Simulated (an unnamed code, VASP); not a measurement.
## Cross-check of SnGe between VASP and the unnamed code

Aim: how closely do two programs agree when they are given the same cell, functional and k mesh? Of the first pair: The structure shown is the end of the unnamed-code relaxation below.

Program: the unnamed code. Level of theory: plane waves, with VASP 6.6.1 beside it; PBEsol. Results are calculated unless marked as measured.

## Step 1: The starting structure

The cell holds 2 atoms: 1 Ge and 1 Sn. Cell: a = 4.300 Å, b = 4.300 Å, c = 25.300 Å, α = 90.0°, β = 90.0°, γ = 120.0°. Vacuum lies along c.

## Step 2: unnamed code: relaxation, PBEsol

The unnamed code runs on its PAW soft_1 files.

This run makes the geometry at which the two programs are then compared.

input.yaml

```yaml
crystal:
  lattice:
    - [4.299552557, 0.0, 0.0]
    - [-2.1497762785, 3.7235217393, 0.0]
    - [0.0, 0.0, 25.3]
  atoms:
    - { symbol: Ge, position: [0.3333333333, 0.6666666667, 0.410026041] }
    - { symbol: Sn, position: [0.6666666667, 0.3333333333, 0.380487793] }
  periodic: [true, true, false]
kpoints:
  mp_grid: { grid: [9, 9, 1] }
hamiltonian:
  xc: pbesol
  pseudopotentials: { kind: paw, paw: { folder: soft_1 }, xc_functional: pbe }
scf:
  occupations: { method: gaussian, width: 0.01 }
output:
  forces: true
  stress: true
  eigenvalues: true
  write_density: true
  write_potential: true
  elf: true
  volumetric_format: npy
relax:
  adjacent_minimum: "off"
  f_tol: 0.001
  max_steps: 60
  cell: { stress_2d_tol: 0.002 }
```

Started as:

```
dft run input.yaml --threads 4 --pin off --max-ram 16384MiB --backend cpu --events-out ev --progress --plain --runs-dir out
```

Numbers of over 12 decimals in the logs are rounded to 6 here.

The log of the run:

```text
Engine: dft, aarch64-unknown-linux-gnu
Pseudopotentials: kind: paw
Pseudopotential: Ge, paw, valence charge 14, recommended cutoff 420 eV (normal), soft_1/Ge.paw
Pseudopotential: Sn, paw, valence charge 14, recommended cutoff 420 eV (normal), soft_1/Sn.paw
Functional definition: PBEsol
  exchange = pbesol_x
  correlation = pbesol_c
Crystal: 2 atoms, lattice volume = 405.040 Å³
Basis set: ecut = 420 eV, 7903 PW (Γ), exchange–correlation on 60×60×360 points (8 copies of the dense FFT grid, shifted against one another)
Bands: 18, of which v1, the nominal top of the filled ones, is band 14 counted from 1 (13 counted from 0)
Symmetry: 6 space group operations
Space group: P3m1 (ITA 156), of the structure as read, at distance tolerance 7.4e-5 Å
k-points: 12 of 81 (time reversal used)
Non-local potential: Ge, projectors of the file, l = 0: 2, l = 1: 2, l = 2: 3, l = 3: 1
Non-local potential: Sn, projectors of the file, l = 0: 2, l = 1: 2, l = 2: 2, l = 3: 1
PAW form: soft (Blöchl's): semilocal exchange-correlation on the pseudo side does not see the compensation charge
PAW frozen core: Ge, regenerated for the run's functional, and the local potential with it (the file was generated under x = pbe(κ = 0.804, μ = 0.219515), c = pbe(β = 0.066725))
PAW frozen core: Sn, regenerated for the run's functional, and the local potential with it (the file was generated under x = pbe(κ = 0.804, μ = 0.219515), c = pbe(β = 0.066725))
PAW one-centre angular grid: Ge, 590 points (default); XC on 64 Gauss nodes
PAW one-centre angular grid: Sn, 590 points (default); XC on 64 Gauss nodes
Initial density: superposition of atomic densities (neutral atoms: chi_scale 0, normalization atom)
Initial wavefunctions: pseudopotential atomic-orbital guess
Functional: x = pbesol(κ = 0.804, μ = 0.123457), c = pbesol(β = 0.046)
iter 1 solved again at ethr=2.70e-3 eV; its pass at ethr=3.10e-3 eV (dr2=7.56e-1 eV) is discarded
SCF iter   1: F=—  HF=-10202.385381 eV  |F-HF|=—  |Δ(HF+E_count)|=         —  Δρ=1.03e-2  dr2=7.66e-1  ethr=2.70e-3  ⟨swp⟩=1.1  Hψ=1907  notcnv=0
preconditioner: auto → Resta (q_TF=auto, 1.748 Å⁻¹)  ε∞=1.4  [insulator: Δε(μ)=0.357 eV  Ē_g=8.123 eV  σ=0.010 eV  W_gap=1.00  n_scr=32 (ndim 8)  ℏωp=5.2 eV  f_vac=0.781  D(μ)=0.00/eV (n_scr^D=0)  ε∞_Penn≈1.4  vacuum switching on, ρ_ref=4.8e-3 e/Å³]
SCF iter   2: F=—  HF=-10202.235999 eV  |F-HF|=—  |Δ(HF+E_count)|=   1.49e-1  Δρ=5.33e-3  dr2=3.32e-1  ethr=2.70e-3  ⟨swp⟩=4.3  Hψ=484  notcnv=0
preconditioner: auto → LDOS  [insulator: Δε(μ)=0.036 eV  Ē_g=7.903 eV  σ=0.010 eV  W_gap=0.99  n_scr=32 (ndim 8)  ℏωp=5.2 eV  f_vac=0.787  D(μ)=0.22/eV (n_scr^D=2)  ε∞_Penn≈1.4  β→1.0]
SCF iter   3: F=—  HF=-10202.201383 eV  |F-HF|=—  |Δ(HF+E_count)|=   3.46e-2  Δρ=2.62e-3  dr2=1.67e-1  ethr=1.19e-3  ⟨swp⟩=4.8  Hψ=635  notcnv=0
SCF iter   4: F=—  HF=-10202.176869 eV  |F-HF|=—  |Δ(HF+E_count)|=   2.45e-2  Δρ=5.38e-4  dr2=2.57e-3  ethr=5.96e-4  ⟨swp⟩=4.2  Hψ=455  notcnv=0  defer=1
SCF iter   5: F=—  HF=-10202.176172 eV  |F-HF|=—  |Δ(HF+E_count)|=   6.97e-4  Δρ=1.56e-4  dr2=6.94e-5  ethr=9.17e-6  ⟨swp⟩=5.2  Hψ=613  notcnv=0
SCF iter   6: F=—  HF=-10202.176141 eV  |F-HF|=—  |Δ(HF+E_count)|=   3.11e-5  Δρ=5.21e-5  dr2=8.25e-6  ethr=2.48e-7  ⟨swp⟩=2.8  Hψ=464  notcnv=0
SCF iter   7: F=—  HF=-10202.176142 eV  |F-HF|=—  |Δ(HF+E_count)|=   8.36e-7  Δρ=8.19e-6  dr2=2.10e-7  ethr=2.95e-8  ⟨swp⟩=3.0  Hψ=458  notcnv=0
SCF iter   8: F=-10202.176143 eV  HF=-10202.176143 eV  |F-HF|=4.45e-8  |Δ(HF+E_count)|=   4.52e-7  Δρ=2.07e-6  dr2=1.73e-8  ethr=3.57e-10  ⟨swp⟩=18.5  Hψ=2145  notcnv=0
SCF 1 converged in 8 iterations: F = -10202.176143 eV  dr2 = 1.73e-8
  greatest PAW one-centre occupation: 0.998 electrons in one spin orbital (limit 2), on the Ge atom at site 0 (counted from 0), in its partial waves of l = 2
relax step   1: F+E_penalty+E_count = -10202.17614257 eV  Δ(F+E_penalty+E_count) = +0.000e0 eV  max|allowed force component| = 1.089e-3 eV/Å  Δτ_max = 0.0000 Å  P = +0.002 N/m  Ω = 405.040 Å³  fix = [c, alpha, beta]  reactions: c +0.000 N/m  (8 SCF iters, dr2 threshold 1.00e-7 eV, accepted)
[...]
relax step   2: F+E_penalty+E_count = -10202.17614269 eV  Δ(F+E_penalty+E_count) = -1.135e-7 eV  max|allowed force component| = 7.521e-4 eV/Å  Δτ_max = 0.0003 Å  P = +0.000 N/m  Ω = 405.038 Å³  energy of the carried Pulay correction = +1.956e-8 eV  fix = [c, alpha, beta]  reactions: c +0.000 N/m  (6 SCF iters, dr2 threshold 7.42e-11 eV, accepted)
[...]
relax step   3: F+E_penalty+E_count = -10202.17614269 eV  Δ(F+E_penalty+E_count) = +1.091e-11 eV  max|allowed force component| = 7.519e-4 eV/Å  Δτ_max = 0.0000 Å  P = +0.000 N/m  Ω = 405.038 Å³  fix = [c, alpha, beta]  reactions: c +0.000 N/m  stress off target by 1.65e-4 N/m on what of the cell is left free  SCF on the basis re-selected at this cell (its energy is not comparable with the rows above)  (11 SCF iters)
basis re-selected at this cell: Δ(F+E_penalty+E_count) = +1.091e-11 eV, ΔP = -0.000 N/m vs the last step (what re-selecting the basis moved, of the pressure what is left beyond the Pulay correction that the steps carried, after the strain that the cell walked since its last selection, with what the two solves' SCF thresholds leave and, on support functions, any second-order correction that the steps lacked; it is no  [...]
SCF converged after 11 iterations
Free energy (F): -10202.176143 eV
Harris-Foulkes:  -10202.176143 eV  (|F-HF|=7.28e-12)
Internal energy: -10202.176143 eV  (E = F + TS)
E sigma→0 (E₀):  -10202.176143 eV
Fermi energy:    -4.412238 eV
--- Per-component energies (eV) ---
  E_band       = -614.594728
  E_kinetic    = 259.446923
  E_local      = -28278.645084  (includes V_loc(G=0)·N_el)
  E_nonlocal   = 364.254923
  E_hartree    = 13897.405463
  E_xc         = -194.417647
  E_vxc        = -143.560153  (∫ρ·V_xc dr)
  E_paw        = -6265.841200  (= ΣΔE_a)
  E_vpaw       = -610.902581  (= ΣTr[D̂ρ^β])
  E_aug_tail   = 0.000310  (compensation charges beyond the density's cutoff)
  E_ewald      = 10014.417391
  E_core_change = 1.202777  (= ΣΔE_core)
  E_smearing   = -0.000000  (= −TS)
  E_closure    = 0.000000  (closes the sum)
  Σ components = -10202.176143   (vs F -10202.176143, Δ=0.00e0)
--- Forces (eV/Å), atoms counted from 1 ---
  atom   1  Ge     0.00000000     0.00000000    -0.00075196
  atom   2  Sn    -0.00000000    -0.00000000     0.00075192
  max |Σ_I F_I| component: 3.54e-8 eV/Å
--- 2D stress c σ (N/m, compression-positive) ---
        0.000165       0.000000      -0.000000
        0.000000       0.000165      -0.000000
       -0.000000      -0.000000       0.000000
  P = ½ c Tr σ = 0.0002 N/m
--- Band table (eV; the first three rows and the last of 12) ---
  k-point 0: bands = [... 10 lower, -14.8322, -7.7243, -4.7224, -4.7224, -4.0279, -2.1616, -0.7518, -0.7518]
  k-point 1: bands = [... 10 lower, -14.7107, -7.8588, -5.8297, -4.9722, -2.9388, -2.1133, -0.8737, -0.3076]
  k-point 2: bands = [... 10 lower, -14.3525, -8.6722, -6.3243, -5.4665, -2.7006, -2.1622, -0.3012, 0.3112]
  k-point 11: bands = [... 10 lower, -12.4735, -11.5765, -7.7406, -4.5207, -4.3037, -0.3662, 1.1136, 1.1809]
--- Relaxed structure (2 steps of the walk, 2 accepted, 1 SCFs on fresh bases) ---
  F+E_penalty+E_count = -10202.17614269 eV   max|allowed force component| = 7.519e-4 eV/Å   (the final SCF, on the basis selected at the relaxed cell)
  cell:  # Å, volume = 405.0380 Å³
    - [4.299543, 0, 0]
    - [-2.149772, 3.723514, 0]
    - [0, 0, 25.3]
  atoms:
    - { symbol: Ge, position: [0.333333, 0.666667, 0.410037] }
    - { symbol: Sn, position: [0.666667, 0.333333, 0.380477] }
```

It took 11 s on 4 threads of Arm Neoverse V1, shared host; peak memory 0.66 GiB.

## Step 3: VASP: single point, PBEsol, relaxed cell, pair 1

The same cell, functional, mesh and smearing now go to VASP, with its own data sets.

Lines of VASP's logs that name or quote its potential files are left out.

INCAR

```
SYSTEM = SnGe
PREC = Accurate
ENCUT = 410
EDIFF = 1E-06
NELM = 120
ISMEAR = 0
SIGMA = 0.01
LREAL = .FALSE.
ALGO = Normal
GGA = PS
NBANDS = 20
LORBIT = 11
LWAVE = .FALSE.
LCHARG = .FALSE.
ISIF = 2
LDIPOL = .TRUE.
IDIPOL = 3
DIPOL = 0.5 0.5 0.395
LVHAR = .TRUE.
LASPH = .TRUE.
GGA_COMPAT = .FALSE.
EFERMI = MIDGAP
NELMDL = -8
KPAR = 2
```

POSCAR

```
SnGe
1.0
    4.2995433708      0.0000000000      0.0000000000
   -2.1497716854      3.7235137838      0.0000000000
    0.0000000000      0.0000000000     25.3000000000
Ge Sn
1 1
Direct
    0.3333333333      0.6666666667      0.4100368925
    0.6666666667      0.3333333333      0.3804769415
```

KPOINTS

```
Automatic mesh
0
Gamma
9 9 1
0 0 0
```

Potentials, in the order of the species: Ge_d and Sn_d (PBE family, release 64).

Started as:

```
mpirun -np 2 vasp_std
```

The log of the run:

```text
[banner, memory and clock lines left out]
running    2 mpi-ranks, on    1 nodes
 distrk:  each k-point on    1 cores,    2 groups
 distr:  one band on    1 cores,    1 groups

 POSCAR found type information on POSCAR GeSn
 POSCAR found :  2 types and       2 ions
|                                                                             |
|               ----> ADVICE to this user running VASP <----                  |
|                                                                             |
|     You enforced a specific xc type in the INCAR file but a different       |
|     [... a line on the potential file left out ...]
|     I HOPE YOU KNOW WHAT YOU ARE DOING!                                     |
|                                                                             |

 LDA part: xc-table for (Slater+PW92), standard interpolation
 POSCAR, INCAR and KPOINTS ok, starting setup
 FFT: planning ... GRIDC
 FFT: planning ... GRID_SOFT
 FFT: planning ... GRID
 WAVECAR not read
 entering main loop
       N       E                     dE             d eps       ncg     rms          rms(c)
DAV:   1     0.154745692741E+03    0.15475E+03   -0.12336E+04   592   0.105E+03
DAV:   2     0.672863020782E+01   -0.14802E+03   -0.14531E+03   560   0.248E+02
DAV:   3    -0.782601388918E+01   -0.14555E+02   -0.14528E+02   688   0.101E+02
DAV:   4    -0.824247657252E+01   -0.41646E+00   -0.41609E+00   584   0.213E+01
DAV:   5    -0.825948221960E+01   -0.17006E-01   -0.17005E-01   660   0.363E+00
DAV:   6    -0.826021465849E+01   -0.73244E-03   -0.73244E-03   720   0.536E-01
DAV:   7    -0.826023977454E+01   -0.25116E-04   -0.25116E-04   688   0.854E-02
DAV:   8    -0.826024045148E+01   -0.67694E-06   -0.67702E-06   668   0.164E-02    0.307E+00
DAV:   9    -0.808473045255E+01    0.17551E+00   -0.29190E-01   596   0.414E+00    0.173E+00
DAV:  10    -0.801897328571E+01    0.65757E-01   -0.14984E-01   604   0.335E+00    0.328E-01
DAV:  11    -0.801659047626E+01    0.23828E-02   -0.24576E-02   572   0.160E+00    0.158E-01
DAV:  12    -0.801531583196E+01    0.12746E-02   -0.26847E-03   580   0.412E-01    0.655E-02
DAV:  13    -0.801475618167E+01    0.55965E-03   -0.51904E-04   660   0.149E-01    0.383E-02
DAV:  14    -0.801469005083E+01    0.66131E-04   -0.50462E-04   548   0.954E-02    0.225E-02
[...]
DAV:  18    -0.801558302457E+01   -0.10946E-03   -0.91736E-06   492   0.989E-03    0.260E-03
DAV:  19    -0.801570742235E+01   -0.12440E-03   -0.71472E-06   456   0.171E-02    0.168E-03
DAV:  20    -0.801577323945E+01   -0.65817E-04   -0.30412E-06   440   0.101E-02    0.664E-04
DAV:  21    -0.801579822879E+01   -0.24989E-04   -0.61791E-07   480   0.279E-03    0.531E-04
DAV:  22    -0.801581398198E+01   -0.15753E-04   -0.69380E-07   444   0.413E-03    0.264E-04
DAV:  23    -0.801581553077E+01   -0.15488E-05   -0.33982E-08   496   0.221E-03    0.121E-04
DAV:  24    -0.801581726283E+01   -0.17321E-05   -0.36288E-08   432   0.785E-04    0.400E-05
DAV:  25    -0.801581769373E+01   -0.43091E-06   -0.76738E-09   460   0.389E-04
   1 F= -.80158177E+01 E0= -.80158177E+01  d E =-.103099E-53
```

Hardware: 2 MPI ranks of Intel Xeon Platinum 8375C at 2.90GHz (Ice Lake), shared host.

From OUTCAR (step 3):

```text
ion  position               nearest neighbor table
   1  0.333  0.667  0.410-   2 2.59   2 2.59   2 2.59
   2  0.667  0.333  0.380-   1 2.59   1 2.59   1 2.59

  LATTYP: Found a hexagonal cell.
 ALAT       =     4.2995433708
 C/A-ratio  =     5.8843458056

 Subroutine GETGRP returns: Found  6 space group operations
 (whereof  6 operations were pure point group operations)

The static configuration has the point symmetry C_3v.

 Found     12 irreducible k-points:

   k-points           NKPTS =     12   k-points in BZ     NKDIM =     12   number of bands    NBANDS=     20

   dimension x,y,z NGX =    28 NGY =   28 NGZ =  168
   dimension x,y,z NGXF=    56 NGYF=   56 NGZF=  336

   ENCUT  =  410.0 eV  30.13 Ry    5.49 a.u.   7.10  7.10 41.77*2*pi/ulx,y,z

   NELECT =      28.0000    total number of electrons

 k-points in reciprocal lattice and weights: Automatic mesh
   0.00000000  0.00000000  0.00000000       0.012
   0.11111111  0.00000000  0.00000000       0.074
   0.22222222  0.00000000  0.00000000       0.074
   0.33333333  0.00000000  0.00000000       0.074
   0.44444444  0.00000000  0.00000000       0.074
   0.11111111  0.11111111  0.00000000       0.074
   0.22222222  0.11111111  0.00000000       0.148
   0.33333333  0.11111111  0.00000000       0.148
   0.44444444  0.11111111  0.00000000       0.074
   0.22222222  0.22222222  0.00000000       0.074
   0.33333333  0.22222222  0.00000000       0.148
   0.33333333  0.33333333  0.00000000       0.025

 dipolmoment           0.000000      0.000000      0.024296 electrons x Angstroem

 average (electrostatic) potential at core
       1 -81.7299       2-109.6919

 E-fermi :  -3.0957

 k-point     1 :       0.0000    0.0000    0.0000
  band No.  band energies     occupation
    ...
     10     -24.2338      2.00000
     11     -13.5220      2.00000
     12      -6.4041      2.00000
     13      -3.4104      2.00000
     14      -3.4104      2.00000
     15      -2.7188      0.00000
     16      -0.8457      0.00000
     17       0.5667      0.00000
     18       0.5667      0.00000
     19       1.1151      0.00000
    ...

 k-point     2 :       0.1111    0.0000    0.0000
  band No.  band energies     occupation
    ...
     10     -24.2313      2.00000
     11     -13.4005      2.00000
     12      -6.5391      2.00000
     13      -4.5190      2.00000
     14      -3.6600      2.00000
     15      -1.6273      0.00000
     16      -0.7973      0.00000
     17       0.4441      0.00000
     18       1.0112      0.00000
     19       1.2434      0.00000
    ...

 k-point     3 :       0.2222    0.0000    0.0000
  band No.  band energies     occupation
    ...
     10     -24.2247      2.00000
     11     -13.0420      2.00000
     12      -7.3561      2.00000
     13      -5.0104      2.00000
     14      -4.1542      2.00000
     15      -1.3855      0.00000
     16      -0.8472      0.00000
     17       1.0161      0.00000
     18       1.6216      0.00000
     19       1.8355      0.00000
    ...

  Total       -0.0745471     -0.0745471     -0.0656769      0.0000000      0.0000000      0.0000000
  in kB       -0.2948800     -0.2948800     -0.2597929      0.0000000      0.0000000      0.0000000
  external PRESSURE =      -0.2831843 kB  Pullay stress =       0.0000000 kB

  energy-cutoff  :      410.00
  volume of cell :      405.04
      direct lattice vectors                 reciprocal lattice vectors
     4.299543371  0.000000000  0.000000000     0.232582838  0.134281764  0.000000000
    -2.149771685  3.723513784  0.000000000     0.000000000  0.268563528  0.000000000
     0.000000000  0.000000000 25.300000000     0.000000000  0.000000000  0.039525692

 POSITION                                       TOTAL-FORCE (eV/Angst)
 -----------------------------------------------------------------------------------
     -0.00000      2.48234     10.37393         0.000000      0.000000     -0.000315
      2.14977      1.24117      9.62607        -0.000000      0.000000      0.000315
 -----------------------------------------------------------------------------------
    total drift:                               -0.000006      0.000002      0.003805

  FREE ENERGIE OF THE ION-ELECTRON SYSTEM (eV)
  ---------------------------------------------------
  free  energy   TOTEN  =        -8.0158176937 eV

  energy  without entropy=       -8.0158176937  energy(sigma->0) =       -8.01581769

 vacuum level on the upper side and lower side of the slab         1.454         1.179

 total charge
# of ion       s       p       d       tot
------------------------------------------
    1        1.194   1.122   9.991  12.307
    2        1.199   1.136   9.976  12.311
--------------------------------------------------
tot          2.393   2.258  19.967  24.618

[... 3 further parts left out ...]
```

The run ends at a pressure of -0.03 GPa, with forces up to 3.2e-4 eV/Å.

## Step 4: Side by side

Known differences besides the potentials themselves: the unnamed code cuts the interaction across the vacuum, VASP repeats the sheet with a dipole correction (LDIPOL); the cutoff is 420 eV in the unnamed code and 410 eV in VASP; the unnamed code makes its cores anew for this functional, VASP keeps those of its PBE data sets. Total energies have different zeros and are not compared.

Both answers:

```tsv
quantity	unnamed code	VASP	difference
gap on the k mesh (eV)	0.217	0.215	+0.001
```

A gap on the mesh is an upper bound, since the band edges may lie between its points. Where the cell holds vacuum, a pressure given here is an average over it and none of the material.

## Step 5: unnamed code: relaxation, PBEsol

The two programs are compared at the cell with which this relaxation starts, whose forces are those of its first step.

The structure compared here is the start of the unnamed-code relaxation; VASP solves that cell, so the two are compared at the walk's first step.

input.yaml, the sections that differ from step 2:

```yaml
crystal:
  lattice:
    - [4.35, 0.0, 0.0]
    - [-2.175, 3.76721, 0.0]
    - [0.0, 0.0, 20.0]
  atoms:
    - { symbol: Ge, position: [0.333333, 0.666667, 0.51875] }
    - { symbol: Sn, position: [0.666667, 0.333333, 0.48125] }
  periodic: [true, true, false]
output:
  forces: true
  stress: true
  eigenvalues: true
relax:
  adjacent_minimum: "off"
  f_tol: 0.005
  max_steps: 80
  cell: { stress_2d_tol: 0.02 }
# kpoints, hamiltonian, scf: as in step 2
```

Started as:

```
dft run input.yaml --threads 4 --pin off --max-ram 16384MiB --backend cpu --events-out ev --progress --plain --runs-dir out
```

The log of the run:

```text
[...]
P = ½ c Tr σ = 0.0017 N/m
--- Band table (eV; the first three rows and the last of 12) ---
[...]
--- Relaxed structure (4 steps of the walk, 4 accepted, 1 SCFs on fresh bases) ---
[...]
cell:  # Å, volume = 405.0398 Å³
    - [4.299553, 0, 0]
    - [-2.149776, 3.723522, 0]
    - [0, 0, 25.3]
  atoms:
    - { symbol: Ge, position: [0.333333, 0.666667, 0.410026] }
    - { symbol: Sn, position: [0.666667, 0.333333, 0.380488] }
[key lines of the parts left out:]
SCF converged after 7 iterations
Free energy (F): -10202.176143 eV
Fermi energy:    -4.412114 eV
```

The job ended after 16 s (4 threads of Arm Neoverse V1, shared host; peak memory 0.67 GiB).

(Continued in part 2 of 2.)

[Lines on the potential files, build, host, timing and source positions are cut from VASP's logs without a mark.]

[Logs are printed without paths, hosts, clocks, repeated set-up lines and the standing remarks that a program may print on its own settings, such as how far it seeks lower states.]

[Hosts, paths, dates, database ids (printed as entryN), source tags and the programs' standing remarks are cut or masked in the printed files.]

[VASP runs that did not converge can be left out without a line of their own.]
